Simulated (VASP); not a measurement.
# TaTeSe in VASP: further runs

The runs below take TaTeSe through single point, with PBE+D3(BJ).

Program: VASP 6.6.1. These are calculated values, not measurements. Logs are shortened: lines on timing, memory, paths and dates and some standing lists are left out, and cuts for length are marked.

**1. The structure**

The cell holds a slab with vacuum, 3 atoms: a = 3.549 Å, b = 3.549 Å, c = 32.000 Å, α = 90.00°, β = 90.00°, γ = 120.00°.

The cell was built by a generator and needn't be a form met in nature.

**2. Single point, PBE+D3(BJ)**

Input file INCAR:

```
  PREC = Accurate
  ENCUT = 520
  EDIFF = 1E-7
  ISMEAR = 0
  SIGMA = 0.1
  LREAL = False
  LASPH = True
  NELM = 100
  ALGO = Fast
  ISIF = 2
  LWAVE = False
  LCHARG = False
  LDIPOL = True
  IDIPOL = 3
  DIPOL = 0.5 0.5 0.500
  GGA = PE
  IVDW = 12
  NBANDS = 18
```

Input file KPOINTS:

```
regular mesh
0
Gamma
  15 15 1
```

Input file POSCAR:

```
TaTeSe
1.0
    3.5491653544      0.0000000000      0.0000000000
   -1.7745826772      3.0736673591      0.0000000000
    0.0000000000      0.0000000000     32.0000000000
Ta Se Te
1 1 1
Direct
    0.0000000000      0.0000000000      0.5031628330
    0.3333333333      0.6666666667      0.5531095413
    0.6666666667      0.3333333333      0.4437276258
```

Potentials or basis: VASP PAW PBE potentials, release 64 (Ta_pv, Se, Te).

On the command line:

```sh
$ cat potpaw_PBE.64/Ta_pv/POTCAR potpaw_PBE.64/Se/POTCAR potpaw_PBE.64/Te/POTCAR > POTCAR
$ mpirun -np 1 vasp_std > vasp.out
```

OUTCAR:

```text
PREC = Accurate
   ENCUT = 520
   EDIFF = 1E-7
   ISMEAR = 0
   LREAL = False
   LASPH = True
   NELM = 100
   ISIF = 2
   GGA = PE
   IVDW = 12
 IVDW          = 12

 ion  position               nearest neighbor table
   1  0.000  0.000  0.503-   2 2.60   2 2.60   2 2.60   3 2.80   3 2.80   3 2.80
   2  0.333  0.667  0.553-   1 2.60   1 2.60   1 2.60
   3  0.667  0.333  0.444-   1 2.80   1 2.80   1 2.80

  LATTYP: Found a hexagonal cell.
 ALAT       =     3.5491653544
 C/A-ratio  =     9.0162043198

  Lattice vectors:

 A1 = (   3.5491653544,   0.0000000000,   0.0000000000)
 A2 = (  -1.7745826772,   3.0736673591,   0.0000000000)
 A3 = (   0.0000000000,   0.0000000000,  32.0000000000)

Analysis of symmetry for initial positions (statically):
=====================================================================
 Subroutine PRICEL returns:
 Original cell was already a primitive cell.

 Routine SETGRP: Setting up the symmetry group for a
 hexagonal supercell.

 Subroutine GETGRP returns: Found  6 space group operations
 (whereof  6 operations were pure point group operations)
 out of a pool of 24 trial point group operations.

The static configuration has the point symmetry C_3v.

Analysis of symmetry for dynamics (positions and initial velocities):
=====================================================================
 Subroutine PRICEL returns:
 Original cell was already a primitive cell.

 Routine SETGRP: Setting up the symmetry group for a
 hexagonal supercell.

 Subroutine GETGRP returns: Found  6 space group operations
 (whereof  6 operations were pure point group operations)
 out of a pool of 24 trial point group operations.

The dynamic configuration has the point symmetry C_3v.

 Subroutine INISYM returns: Found  6 space group operations
 (whereof  6 operations are pure point group operations),
 and found     1 'primitive' translations

----------------------------------------------------------------------------------------

                                     Primitive cell

  volume of cell :     349.0865

  direct lattice vectors                    reciprocal lattice vectors
     3.549165354  0.000000000  0.000000000     0.281756385  0.162672125  0.000000000
    -1.774582677  3.073667359  0.000000000     0.000000000  0.325344249  0.000000000
     0.000000000  0.000000000 32.000000000     0.000000000  0.000000000  0.031250000

  length of vectors
     3.549165354  3.549165354 32.000000000     0.325344249  0.325344249  0.031250000

  position of ions in fractional coordinates (direct lattice)
     0.000000000  0.000000000  0.503162833
     0.333333333  0.666666667  0.553109541
     0.666666667  0.333333333  0.443727626

  ion indices of the primitive-cell ions
   primitive index   ion index
                 1           1
                 2           2
                 3           3

----------------------------------------------------------------------------------------

 KPOINTS: regular mesh

Automatic generation of k-mesh.
 Grid dimensions read from file:
 generate k-points for:   15   15    1

 Generating k-lattice:

  Cartesian coordinates                     Fractional coordinates (reciprocal lattice)
     0.018783759  0.010844808  0.000000000     0.066666667 -0.000000000  0.000000000
     0.000000000  0.021689617  0.000000000     0.000000000  0.066666667  0.000000000
     0.000000000  0.000000000  0.031250000     0.000000000  0.000000000  1.000000000

  Length of vectors
     0.021689617  0.021689617  0.031250000

  Shift w.r.t. Gamma in fractional coordinates (k-lattice)
     0.000000000  0.000000000  0.000000000

 Subroutine IBZKPT returns following result:
 ===========================================

 Found     27 irreducible k-points:

 Following reciprocal coordinates:
            Coordinates               Weight
  0.000000  0.000000  0.000000      1.000000
  0.066667  0.000000  0.000000      6.000000
  0.133333  0.000000  0.000000      6.000000
  0.200000  0.000000  0.000000      6.000000
  0.266667  0.000000  0.000000      6.000000
  0.333333  0.000000  0.000000      6.000000
[... 16 lines left out ...]
  0.333333  0.200000  0.000000     12.000000
  0.400000  0.200000  0.000000      6.000000
 [... further k-points ...]
   k-points           NKPTS =     27   k-points in BZ     NKDIM =     27   number of bands    NBANDS=     18
   number of dos      NEDOS =    301   number of ions     NIONS =      3
   total plane-waves  NPLWV = 188160
   dimension x,y,z NGX =    28 NGY =   28 NGZ =  240
   dimension x,y,z NGXF=    56 NGYF=   56 NGZF=  480
   ions per type =               1   1   1
   NGX,Y,Z   is equivalent  to a cutoff of  13.12, 13.12, 12.47 a.u.
   NGXF,Y,Z  is equivalent  to a cutoff of  26.23, 26.23, 24.94 a.u.
 SYSTEM =  unknown system
   PREC   = accura    normal or accurate (medium, high low for compatibility)
   ISTART =      0    job   : 0-new  1-cont  2-samecut
   ICHARG =      2    charge: 1-file 2-atom 10-const
   ISPIN  =      1    spin polarized calculation?
   LNONCOLLINEAR =      F non collinear calculations
   LSORBIT =      F    spin-orbit coupling
   LASPH  =      T    aspherical Exc in radial PAW
   ENCUT  =  520.0 eV  38.22 Ry    6.18 a.u.   6.60  6.60 59.50*2*pi/ulx,y,z
   NELM   =    100;   NELMIN=  2; NELMDL= -5     # of ELM steps
   EDIFF  = 0.1E-06   stopping-criterion for ELM
   LREAL  =      F    real-space projection
   EDIFFG = 0.1E-05   stopping-criterion for IOM
   NSW    =      0    number of steps for IOM
   IBRION =     -1    ionic relax: 0-MD 1-quasi-New 2-CG
   NFREE  =      0    steps in history (QN), initial steepest desc. (CG)
   ISIF   =      2    stress and relaxation
   ISYM   =      2    0-nonsym 1-usesym 2-fastsym
   POTIM  = 0.5000    time-step for ionic-motion
   TEBEG  =    0.0;   TEEND  =   0.0 temperature during run
   PSTRESS=    0.0 pullay stress
   NELECT =      23.0000    total number of electrons
   NUPDOWN=      -1.0000    fix difference up-down
   EMIN   =  10.00;   EMAX   =-10.00  energy-range for DOS
   EFERMI =   0.00;   METHOD = LEGACY
   ISMEAR =     0;   SIGMA  =   0.10  broadening in eV -4-tet -1-fermi 0-gaus
   EFERMI_NEDOS =   21; number of points for ismear=-14 and -15
   IALGO  =     68    algorithm
   IMIX   =      4    mixing-type and parameters
     AMIX     =   0.40;   BMIX     =  1.00
     AMIX_MAG =   1.60;   BMIX_MAG =  1.00
  volume/ion in A,a.u.               =     116.36       785.25
  Fermi-wavevector in a.u.,A,eV,Ry     =   0.661211  1.249507  5.948458  0.437199
  Thomas-Fermi vector in A             =   1.733899
   LORBIT       =      0    0 simple, 1 ext, 2 COOP (PROOUT), +10 PAW based schemes
   GGA     = PE    functional components
   LHFCALC =     F    Hartree Fock is set to
   AEXX    =    0.0000 exact exchange contribution
   IVDW    =    12    specifies the selected vdW correction
   LEPSILON=     F    determine dielectric tensor
   LRPA    =     F    only Hartree local field effects (RPA)
 non-spin polarized calculation
 RMM-DIIS sequential band-by-band and
 Gauss-broadening in eV      SIGMA  =   0.10
  energy-cutoff  :      520.00
  volume of cell :      349.09
 maximum number of plane-waves:      9511
 NGX is ok and might be reduce to    28
   NGX = 13   NGY = 13   NGZ =119

 number of electron      23.0000004 magnetization

 dipolmoment           0.000000      0.000000      0.028180 electrons x Angstroem

 Free energy of the ion-electron system (eV)
  ---------------------------------------------------
  ext. energy  EPLUGINS =         0.00000000
  ---------------------------------------------------
  free energy    TOTEN  =       -20.04961487 eV

  energy without entropy =      -20.03372639  energy(sigma->0) =      -20.04167063

 E-fermi :  -2.2723     XC(G=0):  -2.4894

 val. band max:       -2.2761157850   @ k =   0.3333   0.1333   0.0000
 cond. band min:      -2.2373526814   @ k =   0.1333   0.0667   0.0000
 fundamental gap:      0.0387631036
 Fermi energy:        -2.2723011637

 k-point     1 :       0.0000    0.0000    0.0000
  band No.  band energies     occupation
      1     -37.4369      2.00000
      2     -37.4369      2.00000
      3     -37.3959      2.00000
      4     -16.4144      2.00000
      5     -14.8190      2.00000
      6      -8.1205      2.00000
[... 10 lines left out ...]
     17       1.7632      0.00000
     18       2.0314      0.00000

 k-point     2 :       0.0667    0.0000    0.0000
  band No.  band energies     occupation
      1     -37.4435      2.00000
      2     -37.4385      2.00000
      3     -37.3946      2.00000
      4     -16.3665      2.00000
      5     -14.7799      2.00000
      6      -8.0460      2.00000
[... 10 lines left out ...]
     17       2.0329      0.00000
     18       2.1796      0.00000

 k-point     3 :       0.1333    0.0000    0.0000
  band No.  band energies     occupation
      1     -37.4620      2.00000
      2     -37.4428      2.00000
      3     -37.3908      2.00000
      4     -16.2301      2.00000
      5     -14.6619      2.00000
      6      -7.8302      2.00000
[... 10 lines left out ...]
     17       1.6085      0.00000
     18       2.3263      0.00000

 k-point     4 :       0.2000    0.0000    0.0000
  band No.  band energies     occupation
      1     -37.4891      2.00000
      2     -37.4491      2.00000
      3     -37.3852      2.00000
      4     -16.0266      2.00000
      5     -14.4648      2.00000
      6      -7.5057      2.00000
[... 10 lines left out ...]
     17       1.9997      0.00000
     18       2.7058      0.00000

 k-point     5 :       0.2667    0.0000    0.0000
  band No.  band energies     occupation
      1     -37.5200      2.00000
      2     -37.4564      2.00000
      3     -37.3789      2.00000
      4     -15.7914      2.00000
      5     -14.1913      2.00000
      6      -7.2188      2.00000
[... 10 lines left out ...]
     17       2.4667      0.00000
     18       3.0492      0.00000

 k-point     6 :       0.3333    0.0000    0.0000
  band No.  band energies     occupation
      1     -37.5494      2.00000
      2     -37.4634      2.00000
      3     -37.3728      2.00000
      4     -15.5674      2.00000
      5     -13.8594      2.00000
      6      -7.4547      2.00000
[... 10 lines left out ...]
     17       2.4394      0.00000
     18       3.1239      0.00000

 k-point     7 :       0.4000   -0.0000    0.0000
  band No.  band energies     occupation
      1     -37.5722      2.00000
      2     -37.4688      2.00000
      3     -37.3680      2.00000
      4     -15.3947      2.00000
      5     -13.5248      2.00000
      6      -8.0611      2.00000
[... 10 lines left out ...]
     17       2.2495      0.00000
     18       2.6857      0.00000

 k-point     8 :       0.4667    0.0000    0.0000
  band No.  band energies     occupation
      1     -37.5846      2.00000
      2     -37.4718      2.00000
      3     -37.3654      2.00000
      4     -15.3014      2.00000
      5     -13.2980      2.00000
      6      -8.4819      2.00000
[... 10 lines left out ...]
     17       2.2201      0.00000
     18       2.7782      0.00000
[... 229 lines left out ...]
     17       2.7449      0.00000
     18       3.4630      0.00000

 k-point    20 :       0.4000    0.1333    0.0000
  band No.  band energies     occupation
      1     -37.5768      2.00000
      2     -37.4873      2.00000
      3     -37.3642      2.00000
      4     -15.2523      2.00000
      5     -13.2256      2.00000
      6      -8.2596      2.00000
[... 10 lines left out ...]
     17       2.9449      0.00000
     18       3.1777      0.00000

 k-point    21 :       0.2000    0.2000    0.0000
  band No.  band energies     occupation
      1     -37.5429      2.00000
      2     -37.4789      2.00000
      3     -37.3713      2.00000
      4     -15.5112      2.00000
      5     -13.7864      2.00000
      6      -7.0915      2.00000
[... 10 lines left out ...]
     17       3.2352      0.00000
     18       3.5829      0.00000

 k-point    22 :       0.2667    0.2000    0.0000
  band No.  band energies     occupation
      1     -37.5567      2.00000
      2     -37.4917      2.00000
      3     -37.3668      2.00000
      4     -15.3461      2.00000
      5     -13.4769      2.00000
      6      -7.4853      2.00000
[... 10 lines left out ...]
     17       3.1042      0.00000
     18       3.7851      0.00000

 k-point    23 :       0.3333    0.2000    0.0000
  band No.  band energies     occupation
      1     -37.5654      2.00000
      2     -37.5011      2.00000
      3     -37.3638      2.00000
      4     -15.2347      2.00000
      5     -13.2234      2.00000
      6      -7.8815      2.00000
[... 10 lines left out ...]
     17       2.9239      0.00000
     18       3.7530      0.00000

 k-point    24 :       0.4000    0.2000    0.0000
  band No.  band energies     occupation
      1     -37.5683      2.00000
      2     -37.5046      2.00000
      3     -37.3627      2.00000
      4     -15.1955      2.00000
      5     -13.1223      2.00000
      6      -8.0390      2.00000
[... 10 lines left out ...]
     17       2.9672      0.00000
     18       3.6269      0.00000

 [... further k-points ...]

------------------------ aborting loop because EDIFF is reached ----------------------------------------

 vacuum level on the upper side and lower side of the slab       (xc-potential included)         0.223        -0.237

 Edisp (eV)   -1.02260

 E8    (eV) :    -0.5055

  FORCE on cell =-STRESS in cart. coord.  units (eV):
  Direction    XX          YY          ZZ          XY          YZ          ZX
  --------------------------------------------------------------------------------------
  -------------------------------------------------------------------------------------
  Total       0.03930     0.03930     0.06624     0.00000     0.00000     0.00000
  in kB       0.18035     0.18035     0.30404     0.00000     0.00000     0.00000
  external pressure =        0.22 kB  Pullay stress =        0.00 kB

 VOLUME and BASIS-vectors are now :
 -----------------------------------------------------------------------------
  energy-cutoff  :      520.00
  volume of cell :      349.09
      direct lattice vectors                 reciprocal lattice vectors
     3.549165354  0.000000000  0.000000000     0.281756385  0.162672125  0.000000000
    -1.774582677  3.073667359  0.000000000     0.000000000  0.325344249  0.000000000
     0.000000000  0.000000000 32.000000000     0.000000000  0.000000000  0.031250000

 POSITION                                       TOTAL-FORCE (eV/Angst)
 -----------------------------------------------------------------------------------
      0.00000      0.00000     16.10121         0.000000      0.000000     -0.006160
     -0.00000      2.04911     17.69951         0.000000     -0.000000      0.025043
      1.77458      1.02456     14.19928        -0.000000      0.000000     -0.018883
 -----------------------------------------------------------------------------------
    total drift:                               -0.000000      0.000000     -0.000242

  FREE ENERGIE OF THE ION-ELECTRON SYSTEM (eV)
  ---------------------------------------------------
  free  energy   TOTEN  =       -21.0722155606 eV

  energy  without entropy=      -21.0563270735  energy(sigma->0) =      -21.06427132

 vacuum level on the upper side and lower side of the slab         2.382         1.914
```

It took 4.7 min on 1 thread of Intel Xeon 6975P-C (Granite Rapids), shared host; peak memory 0.59 GiB.

Results:

```yaml
Free_energy: -21.0722 eV
Largest_force: 0.025 eV/Å
Band_gap_on_the_k_mesh: none (metal or under the smearing width)
Dispersion_energy_per_atom: -0.341 eV
```

Forces in eV/Å, atoms in the order of the input:
```
Ta   0.000  0.000 -0.006
Se   0.000  0.000  0.025
Te   0.000  0.000 -0.019
```

Levels at points of the mesh, in eV from the Fermi level:
| k point | band 7 | band 8 | band 9 | band 10 | band 11 | band 12 | band 13 | band 14 | band 15 | band 16 |
| --- | --- | --- | --- | --- | --- | --- | --- | --- | --- | --- |
| (0.00, 0.00, 0.00) | -2.79 | -2.79 | -2.60 | 0.04 | 0.20 | 0.20 | 0.68 | 0.68 | 3.44 | 4.03 |

**3. Single point, PBE+D3(BJ)**

This run uses another cell than the first one, of 114.58 Å³/atom, 0.985 times its volume.

Input file INCAR:

```
PREC     = Accurate       # precision mode
ENCUT    = 520            # plane-wave cutoff, eV
EDIFF    = 1E-6           # SCF threshold, eV
ISMEAR   = 0              # smearing method
SIGMA    = 0.1            # smearing width, eV
LREAL    = False          # projectors in reciprocal space
LASPH    = True           # aspherical terms in the spheres
NELM     = 100            # most SCF steps
ALGO     = Fast           # electronic algorithm
ISIF     = 2              # what is computed and relaxed
LWAVE    = False          # write WAVECAR
LCHARG   = False          # write CHGCAR
LDIPOL   = True         
IDIPOL   = 3            
DIPOL    = 0.5 0.5 0.500
GGA      = PE             # functional
IVDW     = 12             # dispersion correction
NBANDS   = 18             # bands
```

Input file KPOINTS:

```
Automatic mesh
0
Gamma
  15 15 1
```

Input file POSCAR:

```
TaTeSe
1.0
    3.5219494105      0.0000000000      0.0000000000
   -1.7609747053      3.0500976604      0.0000000000
    0.0000000000      0.0000000000     32.0000000000
Ta Se Te
1 1 1
Direct
    0.0000000000      0.0000000000      0.5030042125
    0.3333333333      0.6666666667      0.5538311928
    0.6666666667      0.3333333333      0.4431645948
```

Potentials or basis: VASP PAW PBE potentials, release 64 (Ta_pv, Se, Te).

On the command line:

```sh
$ cat potpaw_PBE.64/Ta_pv/POTCAR potpaw_PBE.64/Se/POTCAR potpaw_PBE.64/Te/POTCAR > POTCAR
$ mpirun -np 1 vasp_std > vasp.out
```

Wall time 3.2 min (1 thread of Intel Xeon 6975P-C (Granite Rapids), shared host); peak memory 0.59 GiB.

Results (log left out):

| Property | Result |
| --- | --- |
| Free energy | -21.0684 eV |
| Largest force | 0.109 eV/Å |
| Band gap on the k mesh | none (metal or under the smearing width) |
| Dispersion energy per atom | -0.345 eV |

Forces on the atoms (eV/Å):
```
Ta   0.000  0.000  0.102
Se   0.000  0.000 -0.109
Te   0.000  0.000  0.007
```

Levels at points of the mesh, in eV from the Fermi level:
| k point | band 8 | band 9 | band 10 | band 11 | band 12 | band 13 | band 14 | band 15 |
| --- | --- | --- | --- | --- | --- | --- | --- | --- |
| (0.00, 0.00, 0.00) | -2.64 | -2.64 | -0.04 | 0.27 | 0.27 | 0.79 | 0.79 | 3.45 |
